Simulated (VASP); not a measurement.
All values below come from PBEsol GGA, VASP's PBE PAW potentials (set 64) (plane waves; VASP).

A VASP calculation is set up with these files.

INCAR:
```
! general
SYSTEM = SiS2
PREC   = Accurate
ENCUT  = 400
LREAL  = .FALSE.
LASPH  = .TRUE.

! electronic loop
EDIFF  = 1E-6   ! SCF stop (eV)
NELM   = 100   ! most electronic steps
ALGO   = Normal   ! blocked Davidson

! smearing
ISMEAR = 0   ! Gaussian
SIGMA  = 0.05

! functional
GGA    = PS

! ions
IBRION = 2
NSW    = 60
ISIF   = 3   ! ions, shape and volume
EDIFFG = -0.02   ! ionic stop

! output
LWAVE  = .FALSE.
LCHARG = .FALSE.
```

File POSCAR:
```
SiS2
1
   -2.7685789956     2.8689185594     4.8790696053
    2.7685789956    -2.8689185594     4.8790696053
    2.7685789956     2.8689185594    -4.8790696053
Si S
2 4
Direct
  0.0000000000   0.7500000000   0.7500000000
  0.0000000000   0.2500000000   0.2500000000
  0.6803101688   0.8829777551   0.7973324137
  0.0856453413   0.3829777551   0.7026675863
  0.9143546587   0.6170222449   0.2973324137
  0.3196898312   0.1170222449   0.2026675863
```

File KPOINTS:
```
Automatic mesh
0
Gamma
5 5 5
0 0 0
```

POTCAR, in this order: Si S (PBE.64 set). Program: vasp_std.

Output

File OSZICAR:
```
       N       E                     dE             d eps       ncg     rms          rms(c)
DAV:   1     0.144279161918E+03    0.14428E+03   -0.11270E+04  1080   0.107E+03
DAV:   2    -0.219402325004E+02   -0.16622E+03   -0.15946E+03  1536   0.203E+02
DAV:   3    -0.337269120465E+02   -0.11787E+02   -0.11710E+02  1304   0.617E+01
DAV:   4    -0.340219243461E+02   -0.29501E+00   -0.29433E+00  1440   0.110E+01
DAV:   5    -0.340282495633E+02   -0.63252E-02   -0.63228E-02  1312   0.162E+00    0.178E+01
DAV:   6    -0.331635494454E+02    0.86470E+00   -0.14038E+00  1292   0.580E+00    0.101E+01
DAV:   7    -0.330226063288E+02    0.14094E+00   -0.10857E+00  1196   0.511E+00    0.265E+00
DAV:   8    -0.330175812418E+02    0.50251E-02   -0.11936E-01  1272   0.199E+00    0.857E-01
DAV:   9    -0.330175577635E+02    0.23478E-04   -0.39352E-03  1260   0.389E-01    0.438E-01
DAV:  10    -0.330176263330E+02   -0.68570E-04   -0.22443E-03  1408   0.262E-01    0.104E-01
DAV:  11    -0.330176054622E+02    0.20871E-04   -0.17700E-04  1272   0.884E-02    0.725E-02
DAV:  12    -0.330176091279E+02   -0.36657E-05   -0.17386E-05  1280   0.237E-02    0.233E-02
DAV:  13    -0.330176255515E+02   -0.16424E-04   -0.18875E-05  1252   0.262E-02    0.415E-02
DAV:  14    -0.330176245867E+02    0.96476E-06   -0.35800E-06  1256   0.114E-02
   1 F= -.33017625E+02 E0= -.33017625E+02  d E =-.330176E+02
```

OUTCAR:
```
------------------------ aborting loop because EDIFF is reached ----------------------------------------
  FORCE on cell =-STRESS in cart. coord.  units (eV):
  Direction    XX          YY          ZZ          XY          YZ          ZX
  --------------------------------------------------------------------------------------
  Total       -0.0182641      0.0376342     -0.0340734      0.0000000      0.0000000      0.0000000
  in kB       -0.1887714      0.3889745     -0.3521711      0.0000000      0.0000000      0.0000000
  external PRESSURE =      -0.0506560 kB  Pullay stress =       0.0000000 kB
  volume of cell :      155.01
      direct lattice vectors                 reciprocal lattice vectors
    -2.768578996  2.868918559  4.879069605     0.000000000  0.174281699  0.102478554
     2.768578996 -2.868918559  4.879069605     0.180598062  0.000000000  0.102478554
     2.768578996  2.868918559 -4.879069605     0.180598062  0.174281699  0.000000000
 POSITION                                       TOTAL-FORCE (eV/Angst)
 -----------------------------------------------------------------------------------
      4.15287      0.00000      0.00000         0.000000      0.000000      0.000000
      1.38429      0.00000      0.00000         0.000000      0.000000      0.000000
      2.76858      1.70604      3.73715         0.000000     -0.000654      0.000664
      2.76858      1.16287     -1.14192        -0.000000      0.000654      0.000664
     -0.00000      1.70604      6.02099        -0.000000     -0.000654     -0.000664
      0.00000      1.16287      1.14192         0.000000      0.000654     -0.000664
 -----------------------------------------------------------------------------------
    total drift:                               -0.000000      0.000000      0.000000
  FREE ENERGIE OF THE ION-ELECTRON SYSTEM (eV)
  ---------------------------------------------------
  free  energy   TOTEN  =       -33.0176245867 eV

  energy  without entropy=      -33.0176245867  energy(sigma->0) =      -33.01762459

 reached required accuracy - stopping structural energy minimisation
```
(Selected blocks of OUTCAR.)

Without a dispersion term in the relaxation, distances and binding between the weakly bound layers, chains or molecules are unreliable, and so is what depends on them.

The compound is SiS2 in the sg72 structure. It was relaxed first. The start is the result of an earlier pass.
